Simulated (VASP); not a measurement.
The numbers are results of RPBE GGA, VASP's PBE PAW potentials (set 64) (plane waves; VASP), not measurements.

Input for VASP

### INCAR
```
! general
SYSTEM  = Te
PREC    = Accurate
ENCUT   = 520
LREAL   = F   ! projection in real space or not
LASPH   = T

! electronic loop
EDIFF   = 1E-7   ! SCF stop (eV)
NELM    = 100   ! most electronic steps
ALGO    = Normal   ! blocked Davidson
LMAXMIX = 4   ! l cut-off of mixed one-centre charges

! smearing
ISMEAR  = 0
SIGMA   = 0.05

! functional
GGA     = RP

! ions
IBRION  = 2
NSW     = 30
ISIF    = 4   ! ions and shape, fixed volume
EDIFFG  = -0.01   ! ionic stop

! output
LWAVE   = F
LCHARG  = F
```

POSCAR:
```
Te
1.0
  3.2425929375  -5.6163349285   0.0000000000
  3.2425929375   5.6163349285   0.0000000000
  0.0000000000   0.0000000000   5.8087794797
Te
3
Cart
  0.5823961424   1.0087395594   3.8725215894
  5.3203935902   0.0000000000   0.0000000000
  0.5823961424  -1.0087395594   1.9362578903
```

### KPOINTS
```
K-points
0
Gamma
 4 4 4
```

POTCAR, in this order: Te (PBE.64 set). Program: vasp_std.

Output of the run:

File OUTCAR:
```
 ion  position               nearest neighbor table
   1  0.000  0.180  0.667-   2 2.80   3 2.80
   2  0.820  0.820  0.000-   1 2.80   3 2.80
   3  0.180  0.000  0.333-   2 2.80   1 2.80
  LATTYP: Found a hexagonal cell.
 ALAT       =     6.4851851930
 C/A-ratio  =     0.8956998616
 Subroutine PRICEL returns:
 Original cell was already a primitive cell.
 Subroutine GETGRP returns: Found  6 space group operations
The static configuration has the point symmetry C_2 .
 The point group associated with its full space group is D_3 .
The dynamic configuration has the point symmetry C_2 .
 Subroutine INISYM returns: Found  6 space group operations
 Subroutine IBZKPT returns following result:
 Found     13 irreducible k-points:

 Following reciprocal coordinates:
            Coordinates               Weight
  0.000000  0.000000  0.000000      1.000000
  0.250000  0.000000  0.000000      6.000000
  0.500000  0.000000  0.000000      3.000000
  0.250000  0.250000  0.000000      6.000000
  0.000000  0.000000  0.250000      2.000000
  0.250000  0.000000  0.250000      6.000000
  0.000000  0.250000  0.250000      6.000000
  0.500000  0.000000  0.250000      6.000000
  0.250000  0.250000  0.250000     12.000000
  0.000000  0.000000  0.500000      1.000000
  0.250000  0.000000  0.500000      6.000000
  0.500000  0.000000  0.500000      3.000000
  0.250000  0.250000  0.500000      6.000000
   k-points           NKPTS =     13   k-points in BZ     NKDIM =     13   number of bands    NBANDS=     13
   number of dos      NEDOS =    301   number of ions     NIONS =      3
   total plane-waves  NPLWV = 110592
   dimension x,y,z NGX =    48 NGY =   48 NGZ =   48
   dimension x,y,z NGXF=    96 NGYF=   96 NGZF=   96
   ions per type =               3
   PREC   = accura    normal or accurate (medium, high low for compatibility)
   ISTART =      0    job   : 0-new  1-cont  2-samecut
...
```

File OSZICAR:
```
       N       E                     dE             d eps       ncg     rms          rms(c)
DAV:   1     0.909334004267E+02    0.90933E+02   -0.58300E+03   338   0.101E+03
DAV:   2    -0.844048753527E+00   -0.91777E+02   -0.89018E+02   471   0.149E+02
DAV:   3    -0.836750869761E+01   -0.75235E+01   -0.74968E+01   388   0.491E+01
DAV:   4    -0.855248971111E+01   -0.18498E+00   -0.18480E+00   482   0.955E+00
DAV:   5    -0.855597504358E+01   -0.34853E-02   -0.34853E-02   528   0.124E+00    0.845E+00
DAV:   6    -0.849695475657E+01    0.59020E-01   -0.41107E-02   398   0.126E+00    0.542E+00
DAV:   7    -0.847347756812E+01    0.23477E-01   -0.10547E-01   383   0.204E+00    0.373E-01
DAV:   8    -0.847331947589E+01    0.15809E-03   -0.79539E-03   418   0.592E-01    0.130E-01
DAV:   9    -0.847370158510E+01   -0.38211E-03   -0.82158E-04   378   0.239E-01    0.479E-02
DAV:  10    -0.847377852131E+01   -0.76936E-04   -0.18812E-04   373   0.122E-01    0.214E-02
DAV:  11    -0.847378957741E+01   -0.11056E-04   -0.44994E-05   368   0.653E-02    0.790E-03
DAV:  12    -0.847379025186E+01   -0.67446E-06   -0.41961E-06   413   0.221E-02    0.249E-03
DAV:  13    -0.847379051569E+01   -0.26383E-06   -0.28822E-07   388   0.511E-03    0.867E-04
DAV:  14    -0.847379063994E+01   -0.12425E-06   -0.28320E-08   309   0.155E-03    0.214E-04
DAV:  15    -0.847379068620E+01   -0.46265E-07   -0.78668E-09   194   0.107E-03
   1 F= -.84737907E+01 E0= -.84737907E+01  d E =-.847379E+01
       N       E                     dE             d eps       ncg     rms          rms(c)
DAV:   1    -0.848204531231E+01   -0.82547E-02   -0.45225E-01   338   0.363E+00    0.793E-01
DAV:   2    -0.848316237293E+01   -0.11171E-02   -0.17399E-02   373   0.806E-01    0.118E-01
DAV:   3    -0.848287504080E+01    0.28733E-03   -0.62251E-04   413   0.169E-01    0.693E-02
DAV:   4    -0.848282096817E+01    0.54073E-04   -0.40806E-04   373   0.112E-01    0.372E-02
DAV:   5    -0.848282964625E+01   -0.86781E-05   -0.39491E-05   363   0.440E-02    0.210E-02
DAV:   6    -0.848283298023E+01   -0.33340E-05   -0.52148E-06   403   0.170E-02    0.521E-03
DAV:   7    -0.848283273910E+01    0.24113E-06   -0.14681E-06   348   0.862E-03    0.160E-03
DAV:   8    -0.848283288004E+01   -0.14094E-06   -0.18889E-07   274   0.405E-03    0.109E-03
DAV:   9    -0.848283282734E+01    0.52699E-07   -0.45547E-08   199   0.190E-03
   2 F= -.84828328E+01 E0= -.84828328E+01  d E =-.904214E-02
       N       E                     dE             d eps       ncg     rms          rms(c)
DAV:   1    -0.848357003919E+01   -0.73716E-03   -0.70168E-02   338   0.143E+00    0.319E-01
DAV:   2    -0.848374565861E+01   -0.17562E-03   -0.27151E-03   378   0.318E-01    0.474E-02
DAV:   3    -0.848370311145E+01    0.42547E-04   -0.99501E-05   408   0.675E-02    0.274E-02
DAV:   4    -0.848369774874E+01    0.53627E-05   -0.63871E-05   373   0.444E-02    0.149E-02
DAV:   5    -0.848369982308E+01   -0.20743E-05   -0.62039E-06   373   0.175E-02    0.840E-03
DAV:   6    -0.848370078187E+01   -0.95879E-06   -0.80398E-07   398   0.666E-03    0.202E-03
DAV:   7    -0.848370068384E+01    0.98033E-07   -0.21715E-07   249   0.338E-03
   3 F= -.84837007E+01 E0= -.84837007E+01  d E =-.991000E-02
       N       E                     dE             d eps       ncg     rms          rms(c)
DAV:   1    -0.848370086077E+01   -0.78894E-07   -0.35492E-04   338   0.102E-01    0.228E-02
DAV:   2    -0.848370220750E+01   -0.13467E-05   -0.13911E-05   378   0.228E-02    0.323E-03
DAV:   3    -0.848370230174E+01   -0.94248E-07   -0.52769E-07   408   0.490E-03
   4 F= -.84837023E+01 E0= -.84837023E+01  d E =-.991162E-02
       N       E                     dE             d eps       ncg     rms          rms(c)
DAV:   1    -0.848387133132E+01   -0.16912E-03   -0.41375E-03   338   0.328E-01    0.710E-02
DAV:   2    -0.848381900212E+01    0.52329E-04   -0.13263E-04   398   0.721E-02    0.240E-02
DAV:   3    -0.848380448247E+01    0.14520E-04   -0.28901E-05   418   0.304E-02    0.211E-02
DAV:   4    -0.848380094786E+01    0.35346E-05   -0.13843E-05   393   0.210E-02    0.572E-03
DAV:   5    -0.848380104132E+01   -0.93457E-07   -0.14212E-06   388   0.791E-03    0.411E-03
DAV:   6    -0.848380103430E+01    0.70182E-08   -0.87046E-08   259   0.250E-03
   5 F= -.84838010E+01 E0= -.84838010E+01  d E =-.987326E-04
       N       E                     dE             d eps       ncg     rms          rms(c)
DAV:   1    -0.848423508237E+01   -0.43404E-03   -0.22209E-02   338   0.759E-01    0.165E-01
DAV:   2    -0.848395424740E+01    0.28083E-03   -0.71186E-04   398   0.167E-01    0.550E-02
DAV:   3    -0.848387640825E+01    0.77839E-04   -0.15353E-04   413   0.700E-02    0.489E-02
DAV:   4    -0.848385752860E+01    0.18880E-04   -0.73041E-05   393   0.481E-02    0.132E-02
DAV:   5    -0.848385831326E+01   -0.78466E-06   -0.74853E-06   388   0.181E-02    0.939E-03
DAV:   6    -0.848385843283E+01   -0.11958E-06   -0.51319E-07   373   0.573E-03    0.486E-03
DAV:   7    -0.848385842751E+01    0.53187E-08   -0.25305E-07   324   0.450E-03
   6 F= -.84838584E+01 E0= -.84838584E+01  d E =-.156126E-03
```

OUTCAR:
```
------------------------ aborting loop because EDIFF is reached ----------------------------------------
  FORCE on cell =-STRESS in cart. coord.  units (eV):
  Direction    XX          YY          ZZ          XY          YZ          ZX
  --------------------------------------------------------------------------------------
  Total        0.0067430      0.0067430      0.0306766      0.0000000      0.0000000      0.0000000
  in kB        0.0510624      0.0510623      0.2323041      0.0000000      0.0000000      0.0000000
  external PRESSURE =       0.1114762 kB  Pullay stress =       0.0000000 kB
  volume of cell :      211.57
      direct lattice vectors                 reciprocal lattice vectors
     3.260225382 -5.646875229  0.000000000     0.153363630 -0.088544545  0.000000000
     3.260225382  5.646875229 -0.000000000     0.153363630  0.088544545  0.000000000
     0.000000000  0.000000000  5.746117532     0.000000000  0.000000000  0.174030551
 POSITION                                       TOTAL-FORCE (eV/Angst)
 -----------------------------------------------------------------------------------
      0.57669      0.99885      3.83075         0.000210      0.000364      0.000000
      5.36708      0.00000      0.00000        -0.000420      0.000000      0.000000
      0.57669     -0.99885      1.91537         0.000210     -0.000364     -0.000000
 -----------------------------------------------------------------------------------
    total drift:                               -0.000013     -0.000471      0.000001
  FREE ENERGIE OF THE ION-ELECTRON SYSTEM (eV)
  ---------------------------------------------------
  free  energy   TOTEN  =        -8.4838584275 eV

  energy  without entropy=       -8.4838584275  energy(sigma->0) =       -8.48385843

 reached required accuracy - stopping structural energy minimisation
```
(Selected blocks of OUTCAR.)

CONTCAR:
```
Te
   1.00000000000000
     3.2602253816860705   -5.6468752287759871    0.0000000000000000
     3.2602253816860705    5.6468752287759871   -0.0000000000000000
     0.0000000000000000    0.0000000000000000    5.7461175322778999
  Te
     3
Direct
     0.0000000006988136    0.1768853733027140    0.6666669999999968
     0.8231146259984654    0.8231146259984654    0.0000000000000000
     0.1768853733027140    0.0000000006988136    0.3333330000000032
```

The compound is Te in the trig structure. This cell is one point of a volume scan, at 1.03 of the reference volume. That volume is far larger than real tellurium's: the helical chains stand well apart (a = 6.52 Å here), so the result describes nearly separate chains, not the bulk crystal at its real density. RPBE has no dispersion term to help hold the chains together. Symmetry was kept, so distortions that lower it aren't found.
